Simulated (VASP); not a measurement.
VASP runs on MnF2 (space group P4_2/mnm) share one base input (PBE GGA, plane waves, VASP's PBE PAW potentials (set 64)) and change the settings named in each case.

**KPOINTS**
```
Automatic mesh
0
Gamma
4 4 5
0 0 0
```

**POSCAR**
```
MnF2
1
    4.9208160000     0.0000000000     0.0000000000
    0.0000000000     4.9208160000     0.0000000000
    0.0000000000     0.0000000000     3.3428720000
Mn F
2 4
Direct
  0.5000000000   0.5000000000   0.5000000000
  0.0000000000   0.0000000000   0.0000000000
  0.6951700000   0.6951700000   0.0000000000
  0.3048300000   0.3048300000   0.0000000000
  0.8048300000   0.1951700000   0.5000000000
  0.1951700000   0.8048300000   0.5000000000
```

### INCAR
```
SYSTEM = MnF2
PREC = Accurate; ENCUT = 400; LREAL = F
LASPH = T
EDIFF = 1E-6; NELM = 100; ALGO = Normal
LMAXMIX = 4
ISMEAR = -1; SIGMA = 0.05
GGA = PE
ISPIN = 2
ISIF = 2
LWAVE = F; LCHARG = F; LORBIT = 11
```

POTCAR, in this order: Mn_pv F (PBE.64 set). Program: vasp_std. The INCAR's line for the spin-polarised start is left out here.

```json
[
 {"change": "base run", "E(σ→0) (eV/atom)": "-6.5650", "pressure (GPa)": "-8.66", "largest force (eV/Å)": "0.004"},
 {"change": "GGA removed, POTCAR Mn_pv F (LDA.64 set)", "E(σ→0) (eV/atom)": "-6.9348", "pressure (GPa)": "(withheld)", "largest force (eV/Å)": "(withheld)"},
 {"change": "KPOINTS 1×1×1 Γ-centred mesh", "E(σ→0) (eV/atom)": "-6.1590", "pressure (GPa)": "-3.42", "largest force (eV/Å)": "0.282"},
 {"change": "LDAU = .TRUE., LDAUJ = 0 0, LDAUL = 2 -1, LDAUTYPE = 2, LDAUU = 7.0 0", "E(σ→0) (eV/atom)": "-6.1716", "pressure (GPa)": "(withheld)", "largest force (eV/Å)": "(withheld)"}
]
```

Q: Complete the blanks.

A: 
- LDAU = .TRUE., LDAUJ = 0 0, LDAUL = 2 -1, LDAUTYPE = 2, LDAUU = 7.0 0, pressure (GPa): -6.95
- LDAU = .TRUE., LDAUJ = 0 0, LDAUL = 2 -1, LDAUTYPE = 2, LDAUU = 7.0 0, largest force (eV/Å): 0.000
- GGA removed, POTCAR Mn_pv F (LDA.64 set), pressure (GPa): -17.37
- GGA removed, POTCAR Mn_pv F (LDA.64 set), largest force (eV/Å): 0.082

Energies of different potentials or functionals have different zeros.  The run has a spin-polarised start. The base run ends ferromagnetic (10 μB per cell), whereas real MnF2 orders antiferromagnetically. Other spin orders were not tried in this run. At 400 eV the pressure can carry a large Pulay error, which makes it too negative.

Left out are runs that ran out of time, are held back, or changed the cell or the kind of run, fixed moments of cells without a moment, rows past the twelfth, gaps on odd meshes, pressures of charged cells and columns that move by less than the noise.

The structure comes from a computed database's MnF2 entry; how it stands against other phases isn't given here. The cell was not relaxed at this level, its lattice was scaled by up to 2.5 %.
